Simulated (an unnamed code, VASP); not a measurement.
**One calculation of BiN, two programs**

The input INCAR:

```
  PREC = Accurate
  ENCUT = 520
  EDIFF = 1E-6
  ISMEAR = 0
  SIGMA = 0.05
  LREAL = F
  LASPH = T
  NELM = 100
  ALGO = Fast
  ISIF = 2
  LWAVE = F
  LCHARG = T
  GGA = PE
  LELF = T
  LVHAR = T
  NBANDS = 17
```

The input KPOINTS:

```
Automatic mesh
0
Gamma
  10 10 10
```

Contents of POSCAR:

```
BiN
1.0
    0.0138805198      2.7761039627      2.7761039627
    2.7761039627      0.0138805198      2.7761039627
    2.7899844825      2.7899844825      0.0000000000
Bi N
1 1
Direct
    0.0000000000      0.0000000000      0.0000000000
    0.2500000000      0.2500000000      0.2500000000
```

Input for the unnamed code:

```yaml
crystal:
  lattice:
    - [0.0138805198, 2.7761039627, 2.7761039627]
    - [2.7761039627, 0.0138805198, 2.7761039627]
    - [2.7899844825, 2.7899844825, 0.0]
  atoms:
    - { symbol: Bi, position: [0.0, 0.0, 0.0] }
    - { symbol: "N", position: [0.25, 0.25, 0.25] }
basis:
  ecutwfc: 420
  ecutrho_ratio: 4
kpoints:
  mp_grid: { grid: [10, 10, 10] }
hamiltonian:
  xc: pbe
scf:
  occupations: { method: gaussian, width: 0.05 }
output:
  forces: true
  stress: true
  eigenvalues: true
```

Change from the starting cell: strain e6 = +0.01, atoms carried along.

Alike in both runs: task single point; functional PBE; k mesh 10 × 10 × 10; occupations gaussian, width 0.05 eV; no spin polarisation.

```csv
,VASP,unnamed code
version,VASP 6.6.1,unnamed code
potentials or method,"VASP PAW PBE potentials, release 64 (Bi_d, N)","scalar-relativistic, plane waves, PAW"
plane-wave cutoff (eV),520,420
valence electrons in the cell,20,20
```

The unnamed code gave:

| Item | Value |
| --- | --- |
| pressure (GPa) | 0.0 |
| rms of the force components (eV/Å) | 0.027 |

**Question.** Estimate VASP's values.

**Answer.** Pressure (GPa): 0.0; rms of the force components (eV/Å): 0.028.

Atom by atom the forces differ by 0.001 eV/Å (rms over components). With one functional, cell and mesh, what is left measures potentials, basis and numerics.

Caveats: spin-orbit coupling is left out, which moves the levels of the heavy elements.
